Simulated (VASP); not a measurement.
# GdCl3 (Fm-3m) in VASP: further runs

GdCl3 is run at these levels: PBEsol; tasks: single point.

Everything below comes from runs of VASP 6.6.1. Logs are shortened: lines on timing, memory, paths and dates and some standing lists are left out, and cuts for length are marked.

## Step 1: The cell of the first run

Symmetry: Fm-3m, No. 225, cubic system. Conventional cell: a = 6.416 Å, b = 6.416 Å, c = 6.416 Å, α = 90.00°, β = 90.00°, γ = 90.00°. Within 3.7 Å of Gd (site symmetry m-3m) lie 14 Cl at 2.78 to 3.21 Å. Within 3.7 Å of Cl (site symmetry m-3m) lie 8 Cl at 2.78 Å and 6 Gd at 3.21 Å. Cl (site symmetry -43m) has 4 Gd at 2.78 Å and 10 Cl at 2.78 to 3.21 Å within 3.7 Å.

## Step 2: Single point, PBEsol, collinear spin, ferromagnetic start

File INCAR:

```
SYSTEM = GdCl3
PREC = Accurate ; ENCUT = 520
EDIFF = 1E-6 ; ISMEAR = 0
SIGMA = 0.05 ; LREAL = .FALSE.
LASPH = .TRUE. ; NELM = 150
ALGO = Normal ; ISIF = 2
LWAVE = .FALSE. ; LCHARG = .TRUE.
ISPIN = 2 ; MAGMOM = 7 0 0 0
LORBIT = 11 ; LMAXMIX = 6
GGA = PS ; LELF = .TRUE.
LVHAR = .TRUE. ; NBANDS = 32
```

File KPOINTS:

```
regular mesh
0
G
  8 8 8
  0 0 0
```

File POSCAR:

```
GdCl3
1.0
    0.0000000000      3.2079334817      3.2079334817
    3.2079334817      0.0000000000      3.2079334817
    3.2079334817      3.2079334817      0.0000000000
Gd Cl
1 3
Direct
    0.0000000000      0.0000000000      0.0000000000
    0.5000000000      0.5000000000      0.5000000000
    0.2500000000      0.2500000000      0.2500000000
    0.7500000000      0.7500000000      0.7500000000
```

Potentials or basis: VASP PAW PBE potentials, release 64 (Gd, Cl).

On the command line:

```
cat potpaw_PBE.64/Gd/POTCAR potpaw_PBE.64/Cl/POTCAR > POTCAR
mpirun -np 1 vasp_std > vasp.out
```

OUTCAR:

```text
SYSTEM = GdCl3
   PREC = Accurate
   ENCUT = 520
   EDIFF = 1E-6
   ISMEAR = 0
   LREAL = .FALSE.
   LASPH = .TRUE.
   NELM = 150
   ISIF = 2
   ISPIN = 2
   LORBIT = 11
   GGA = PS

 ion  position               nearest neighbor table
   1  0.000  0.000  0.000-   3 2.78   4 2.78   4 2.78   4 2.78   4 2.78   3 2.78   3 2.78   3 2.78

   2  0.500  0.500  0.500-
   3  0.250  0.250  0.250-   1 2.78   1 2.78   1 2.78   1 2.78
   4  0.750  0.750  0.750-   1 2.78   1 2.78   1 2.78   1 2.78

  LATTYP: Found a face centered cubic cell.
 ALAT       =     6.4158669634

  Lattice vectors:

 A1 = (   0.0000000000,   3.2079334817,   3.2079334817)
 A2 = (   3.2079334817,   0.0000000000,   3.2079334817)
 A3 = (   3.2079334817,   3.2079334817,   0.0000000000)

Analysis of symmetry for initial positions (statically):
=====================================================================
 Subroutine PRICEL returns:
 Original cell was already a primitive cell.

 Routine SETGRP: Setting up the symmetry group for a
 face centered cubic supercell.

 Subroutine GETGRP returns: Found 48 space group operations
 (whereof 48 operations were pure point group operations)
 out of a pool of 48 trial point group operations.

The static configuration has the point symmetry O_h .

Analysis of symmetry for dynamics (positions and initial velocities):
=====================================================================
 Subroutine PRICEL returns:
 Original cell was already a primitive cell.

 Routine SETGRP: Setting up the symmetry group for a
 face centered cubic supercell.

 Subroutine GETGRP returns: Found 48 space group operations
 (whereof 48 operations were pure point group operations)
 out of a pool of 48 trial point group operations.

The dynamic configuration has the point symmetry O_h .

Analysis of structural, dynamic, and magnetic symmetry:
=====================================================================
 Subroutine PRICEL returns:
 Original cell was already a primitive cell.

 Routine SETGRP: Setting up the symmetry group for a
 face centered cubic supercell.

 Subroutine GETGRP returns: Found 48 space group operations
 (whereof 48 operations were pure point group operations)
 out of a pool of 48 trial point group operations.

The overall configuration has the point symmetry O_h .

 Subroutine INISYM returns: Found 48 space group operations
[... 129 lines left out ...]
   IVDW    =     0    specifies the selected vdW correction
   LEPSILON=     F    determine dielectric tensor
   LRPA    =     F    only Hartree local field effects (RPA)
 spin polarized calculation
 Gauss-broadening in eV      SIGMA  =   0.05
  energy-cutoff  :      520.00
  volume of cell :       66.02
 maximum number of plane-waves:      1812
 NGX is ok and might be reduce to    36
   NGX = 17   NGY = 17   NGZ = 17

 number of electron      39.0000002 magnetization       7.0000139

 Free energy of the ion-electron system (eV)
  ---------------------------------------------------
  ext. energy  EPLUGINS =         0.00000000
  ---------------------------------------------------
  free energy    TOTEN  =       -24.59357252 eV

  energy without entropy =      -24.59357252  energy(sigma->0) =      -24.59357252

 E-fermi :   6.2494     XC(G=0): -11.6826

 val. band max:        6.0029443979   @ k =   0.5000   0.5000   0.0000
 cond. band min:       7.4297400329   @ k =   0.5000   0.5000   0.0000
 fundamental gap:      1.4267956350
 Fermi energy:         6.2493549350

 spin component 1

 k-point     1 :       0.0000    0.0000    0.0000
  band No.  band energies     occupation
      1     -38.2441      1.00000
      2     -15.6430      1.00000
      3     -15.6430      1.00000
      4     -15.6430      1.00000
      5     -11.0075      1.00000
      6      -8.3874      1.00000
[... 805 lines left out ...]
     30      15.2524      0.00000
     31      15.8012      0.00000

 [... further k-points ...]

 spin component 2

 k-point     1 :       0.0000    0.0000    0.0000
  band No.  band energies     occupation
      1     -35.1627      1.00000
      2     -13.4847      1.00000
      3     -13.4847      1.00000
      4     -13.4847      1.00000
      5     -10.9618      1.00000
      6      -8.3722      1.00000
[... 805 lines left out ...]
     30      15.4960      0.00000
     31      16.1111      0.00000

 [... further k-points ...]

 [bands above 31 left out]

------------------------ aborting loop because EDIFF is reached ----------------------------------------

  FORCE on cell =-STRESS in cart. coord.  units (eV):
  Direction    XX          YY          ZZ          XY          YZ          ZX
  --------------------------------------------------------------------------------------
  -------------------------------------------------------------------------------------
  Total        8.7379302      8.7379302      8.7379302      0.0000000      0.0000000      0.0000000
  in kB      212.0377051    212.0377051    212.0377051      0.0000000      0.0000000      0.0000000
  external PRESSURE =     212.0377051 kB  Pullay stress =       0.0000000 kB

 VOLUME and BASIS-vectors are now :
 -----------------------------------------------------------------------------
  energy-cutoff  :      520.00
  volume of cell :       66.02
      direct lattice vectors                 reciprocal lattice vectors
     0.000000000  3.207933482  3.207933482    -0.155863581  0.155863581  0.155863581
     3.207933482  0.000000000  3.207933482     0.155863581 -0.155863581  0.155863581
     3.207933482  3.207933482  0.000000000     0.155863581  0.155863581 -0.155863581

 POSITION                                       TOTAL-FORCE (eV/Angst)
 -----------------------------------------------------------------------------------
      0.00000      0.00000      0.00000        -0.000000     -0.000000     -0.000000
      3.20793      3.20793      3.20793        -0.000000     -0.000000     -0.000000
      1.60397      1.60397      1.60397         0.000000      0.000000      0.000000
      4.81190      4.81190      4.81190        -0.000000     -0.000000     -0.000000
 -----------------------------------------------------------------------------------
    total drift:                               -0.000000      0.000000      0.000000

  FREE ENERGIE OF THE ION-ELECTRON SYSTEM (eV)
  ---------------------------------------------------
  free  energy   TOTEN  =       -24.5935725230 eV

  energy  without entropy=      -24.5935725230  energy(sigma->0) =      -24.59357252

 total charge

# of ion       s       p       d       f       tot
--------------------------------------------------
    1        2.016   5.614   0.425   7.057  15.112
    2        1.613   3.548   0.000   0.000   5.161
    3        1.604   3.563   0.000   0.000   5.166
    4        1.604   3.563   0.000   0.000   5.166
--------------------------------------------------
tot          6.836  16.288   0.425   7.057  30.606

 magnetization (x)

# of ion       s       p       d       f       tot
--------------------------------------------------
    1       -0.006  -0.074   0.044   6.790   6.754
    2        0.001   0.015   0.000   0.000   0.016
    3        0.001   0.004   0.000   0.000   0.005
    4        0.001   0.004   0.000   0.000   0.005
--------------------------------------------------
tot         -0.003  -0.050   0.044   6.790   6.780
```

OSZICAR:

```text
N       E                     dE             d eps       ncg     rms          rms(c)
DAV:   1     0.289785905378E+03    0.28979E+03   -0.15136E+04  5544   0.587E+03
DAV:   2     0.162711261400E+02   -0.27351E+03   -0.24455E+03  5944   0.714E+02
DAV:   3    -0.199560462002E+02   -0.36227E+02   -0.35454E+02  6016   0.147E+02
[... 48 lines left out ...]
DAV:  52    -0.245935881220E+02    0.11549E-04   -0.16674E-04  6552   0.268E-01    0.390E-01
DAV:  53    -0.245935721195E+02    0.16002E-04   -0.21911E-05  4824   0.310E-01    0.378E-01
DAV:  54    -0.245935749901E+02   -0.28706E-05   -0.34288E-05  6872   0.381E-02    0.249E-01
DAV:  55    -0.245935760251E+02   -0.10350E-05   -0.48515E-07  2584   0.337E-02    0.164E-01
DAV:  56    -0.245935730510E+02    0.29742E-05   -0.52253E-06  4552   0.145E-01    0.107E-01
DAV:  57    -0.245935725230E+02    0.52796E-06   -0.13543E-06  3440   0.636E-02
   1 F= -.24593573E+02 E0= -.24593573E+02  d E =-.468189E-14  mag=     7.0000
```

It took 8.7 min on 1 thread of Intel Xeon Platinum 8124M at 3.00GHz (Skylake/Cascade Lake), shared host; peak memory 0.31 GiB.

What came out:

| Item | Value |
| --- | --- |
| Free energy | -24.5936 eV |
| Pressure | 21.2 GPa |
| Band gap on the k mesh | 1.43 eV |
| Net moment | 7.00 μB per cell |
| Site moments | Gd +6.75; Cl +0.02, +0.01 (each value once) μB |
| Valence electrons inside the program's atomic spheres | Gd 15.11; Cl 5.16, 5.17 (each value once) |

Caveat: the cell stands under pressure; the PAW data sets were made with another functional, which shifts forces and pressure a little; spin-orbit coupling is left out, which moves the levels of the heavy elements; a cell with one magnetic atom can't hold antiferromagnetic order, which such compounds often take; semilocal functionals describe open f shells poorly, which spoils levels, moments and volumes.

## Step 3: Single point, PBEsol, collinear spin, ferromagnetic start (18.49 Å³/atom)

This run uses another cell than the first one, of 18.49 Å³/atom.

File INCAR:

```
PREC = Accurate
ENCUT = 520
EDIFF = 1E-6
ISMEAR = 0
SIGMA = 0.05
LREAL = False
LASPH = True
NELM = 150
ALGO = Normal
ISIF = 2
LWAVE = False
LCHARG = False
ISPIN = 2
MAGMOM = 7.56 0 0 0
LORBIT = 11
LMAXMIX = 6
GGA = PS
NBANDS = 32
```

File KPOINTS:

```
Automatic mesh
0
Gamma
  8 8 8
```

File POSCAR:

```
GdCl3
1.0
    0.0000000000      3.3314351366      3.3314351366
    3.3314351366      0.0000000000      3.3314351366
    3.3314351366      3.3314351366      0.0000000000
Gd Cl
1 3
Direct
    0.0000000000      0.0000000000      0.0000000000
    0.5000000000      0.5000000000      0.5000000000
    0.2500000000      0.2500000000      0.2500000000
    0.7500000000      0.7500000000      0.7500000000
```

Potentials or basis: VASP PAW PBE potentials, release 64 (Gd, Cl).

On the command line:

```
cat potpaw_PBE.64/Gd/POTCAR potpaw_PBE.64/Cl/POTCAR > POTCAR
mpirun -np 1 vasp_std > vasp.out
```

OUTCAR:

```text
PREC = Accurate
   ENCUT = 520
   EDIFF = 1E-6
   ISMEAR = 0
   LREAL = False
   LASPH = True
   NELM = 150
   ISIF = 2
   ISPIN = 2
   LORBIT = 11
   GGA = PS

 ion  position               nearest neighbor table
   1  0.000  0.000  0.000-   3 2.89   4 2.89   4 2.89   4 2.89   4 2.89   3 2.89   3 2.89   3 2.89

   2  0.500  0.500  0.500-
   3  0.250  0.250  0.250-   1 2.89   1 2.89   1 2.89   1 2.89
   4  0.750  0.750  0.750-   1 2.89   1 2.89   1 2.89   1 2.89

  LATTYP: Found a face centered cubic cell.
 ALAT       =     6.6628702732

  Lattice vectors:

 A1 = (   0.0000000000,   3.3314351366,   3.3314351366)
 A2 = (   3.3314351366,   0.0000000000,   3.3314351366)
 A3 = (   3.3314351366,   3.3314351366,   0.0000000000)

Analysis of symmetry for initial positions (statically):
=====================================================================
 Subroutine PRICEL returns:
 Original cell was already a primitive cell.

 Routine SETGRP: Setting up the symmetry group for a
 face centered cubic supercell.

 Subroutine GETGRP returns: Found 48 space group operations
 (whereof 48 operations were pure point group operations)
 out of a pool of 48 trial point group operations.

The static configuration has the point symmetry O_h .

Analysis of symmetry for dynamics (positions and initial velocities):
=====================================================================
 Subroutine PRICEL returns:
 Original cell was already a primitive cell.

 Routine SETGRP: Setting up the symmetry group for a
 face centered cubic supercell.

 Subroutine GETGRP returns: Found 48 space group operations
 (whereof 48 operations were pure point group operations)
 out of a pool of 48 trial point group operations.

The dynamic configuration has the point symmetry O_h .

Analysis of structural, dynamic, and magnetic symmetry:
[... 165 lines left out ...]
 val. band max:        4.6968612542   @ k =   0.5000   0.5000   0.0000
 cond. band min:       5.8305815918   @ k =   0.5000   0.5000   0.0000
 fundamental gap:      1.1337203376
 Fermi energy:         4.9307053115

 spin component 1

 k-point     1 :       0.0000    0.0000    0.0000
  band No.  band energies     occupation
      1     -39.9049      1.00000
      2     -17.2246      1.00000
      3     -17.2246      1.00000
      4     -17.2246      1.00000
      5     -11.4623      1.00000
      6      -9.4465      1.00000
[... 805 lines left out ...]
     30      13.7956      0.00000
     31      14.1983      0.00000

 [... further k-points ...]

 spin component 2

 k-point     1 :       0.0000    0.0000    0.0000
  band No.  band energies     occupation
      1     -36.8127      1.00000
      2     -15.0424      1.00000
      3     -15.0424      1.00000
      4     -15.0424      1.00000
      5     -11.4282      1.00000
      6      -9.4356      1.00000
[... 805 lines left out ...]
     30      14.0517      0.00000
     31      14.4816      0.00000

 [... further k-points ...]

 [bands above 31 left out]

------------------------ aborting loop because EDIFF is reached ----------------------------------------

  FORCE on cell =-STRESS in cart. coord.  units (eV):
  Direction    XX          YY          ZZ          XY          YZ          ZX
  --------------------------------------------------------------------------------------
  -------------------------------------------------------------------------------------
  Total        3.1536080      3.1536080      3.1536080     -0.0000000     -0.0000000      0.0000000
  in kB       68.3272912     68.3272912     68.3272912     -0.0000000     -0.0000000      0.0000000
  external PRESSURE =      68.3272912 kB  Pullay stress =       0.0000000 kB

 VOLUME and BASIS-vectors are now :
 -----------------------------------------------------------------------------
  energy-cutoff  :      520.00
  volume of cell :       73.95
      direct lattice vectors                 reciprocal lattice vectors
     0.000000000  3.331435137  3.331435137    -0.150085468  0.150085468  0.150085468
     3.331435137  0.000000000  3.331435137     0.150085468 -0.150085468  0.150085468
     3.331435137  3.331435137  0.000000000     0.150085468  0.150085468 -0.150085468

 POSITION                                       TOTAL-FORCE (eV/Angst)
 -----------------------------------------------------------------------------------
      0.00000      0.00000      0.00000        -0.000000     -0.000000     -0.000000
      3.33144      3.33144      3.33144        -0.000000     -0.000000     -0.000000
      1.66572      1.66572      1.66572         0.000000      0.000000      0.000000
      4.99715      4.99715      4.99715        -0.000000     -0.000000     -0.000000
 -----------------------------------------------------------------------------------
    total drift:                               -0.000000      0.000000      0.000000

  FREE ENERGIE OF THE ION-ELECTRON SYSTEM (eV)
  ---------------------------------------------------
  free  energy   TOTEN  =       -25.2577499202 eV

  energy  without entropy=      -25.2577499202  energy(sigma->0) =      -25.25774992

 total charge

# of ion       s       p       d       f       tot
--------------------------------------------------
    1        2.009   5.601   0.359   7.054  15.022
    2        1.607   3.520   0.000   0.000   5.127
    3        1.599   3.525   0.000   0.000   5.125
    4        1.599   3.525   0.000   0.000   5.125
--------------------------------------------------
tot          6.814  16.172   0.359   7.054  30.398

 magnetization (x)

# of ion       s       p       d       f       tot
--------------------------------------------------
    1       -0.007  -0.076   0.041   6.795   6.753
    2        0.001   0.019   0.000   0.000   0.020
    3        0.000   0.004   0.000   0.000   0.004
    4        0.000   0.004   0.000   0.000   0.004
--------------------------------------------------
tot         -0.005  -0.050   0.041   6.795   6.781
```

OSZICAR:

```text
N       E                     dE             d eps       ncg     rms          rms(c)
DAV:   1     0.285891601330E+03    0.28589E+03   -0.14964E+04  5592   0.565E+03
DAV:   2     0.154841056662E+02   -0.27041E+03   -0.24165E+03  5968   0.695E+02
[... 41 lines left out ...]
DAV:  44    -0.252577670197E+02    0.14139E-04   -0.56093E-06  4608   0.150E-01    0.123E-01
DAV:  45    -0.252577586240E+02    0.83958E-05   -0.50671E-06  5224   0.118E-01    0.765E-02
DAV:  46    -0.252577548507E+02    0.37732E-05   -0.39817E-06  4544   0.724E-02    0.508E-02
DAV:  47    -0.252577527432E+02    0.21075E-05   -0.12973E-06  2920   0.526E-02    0.323E-02
DAV:  48    -0.252577507820E+02    0.19613E-05   -0.10738E-06  3296   0.593E-02    0.408E-02
DAV:  49    -0.252577499202E+02    0.86172E-06   -0.10281E-06  2760   0.395E-02
   1 F= -.25257750E+02 E0= -.25257750E+02  d E =-.523391E-13  mag=     7.0004
```

stdout:

```text
POSCAR found type information on POSCAR GdCl
 POSCAR found :  2 types and       4 ions
 scaLAPACK will be used
 -----------------------------------------------------------------------------
|                                                                             |
|                                                                             |
|     You enforced a specific xc type in the INCAR file but a different       |
|     I HOPE YOU KNOW WHAT YOU ARE DOING!                                     |
|                                                                             |
 -----------------------------------------------------------------------------

 LDA part: xc-table for (Slater+PW92), standard interpolation
 POSCAR, INCAR and KPOINTS ok, starting setup
 FFT: planning ... GRIDC
 FFT: planning ... GRID_SOFT
 FFT: planning ... GRID
 WAVECAR not read
 entering main loop
```

Wall time 6.7 min (1 thread of Intel Xeon Platinum 8124M at 3.00GHz (Skylake/Cascade Lake), shared host); peak memory 0.32 GiB.

What came out:

```yaml
Free_energy: -25.2577 eV
Pressure: 6.8 GPa
Band_gap_on_the_k_mesh: 1.13 eV
Net_moment: 7.00 μB per cell
Site_moments: Gd +6.75; Cl +0.02, +0.00 (each value once) μB
Valence_electrons_inside_the_program's_atomic_spheres: Gd 15.02; Cl 5.13, 5.12 (each value once)
```

Caveat: the cell stands under pressure; the PAW data sets were made with another functional, which shifts forces and pressure a little; spin-orbit coupling is left out, which moves the levels of the heavy elements; a cell with one magnetic atom can't hold antiferromagnetic order, which such compounds often take; semilocal functionals describe open f shells poorly, which spoils levels, moments and volumes.

(Part 1 of 2 ends here.)
